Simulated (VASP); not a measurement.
Consider the following.

```yaml
crystal:
  lattice:
    - [0.00000, 3.09292, 3.09292]
    - [3.09292, 0.00000, 3.09292]
    - [3.09292, 3.09292, 0.00000]
  atoms:
    - { symbol: In, position: [0.00000, 0.00000, 0.00000] }
    - { symbol: As, position: [0.25808, 0.24192, 0.25808] }
```

Calculation: PBE GGA, VASP's PBE PAW potentials (set 64) (plane waves; VASP). Run with 480 eV cut-off, 10×10×10 Γ-centred mesh, first-order Methfessel-Paxton smearing of 0.10 eV, potentials In_d As.

Problem. Give the force on each atom (eV/Å).

Solution. 
| atom | Fx | Fy | Fz |
|---|---|---|---|
| In1 | 0.000 | 0.330 | 0.000 |
| As2 | 0.000 | -0.330 | 0.000 |

Problem. Give the stress tensor in GPa (positive for a compressed cell).

Solution. 
```
 0.13   0.00  -0.88
 0.00   0.09   0.00
-0.88   0.00   0.13
```
The pressure is its mean diagonal, 0.12 GPa.

The compound is InAs in the zinc blende structure. This cell was strained or had an atom moved on purpose.
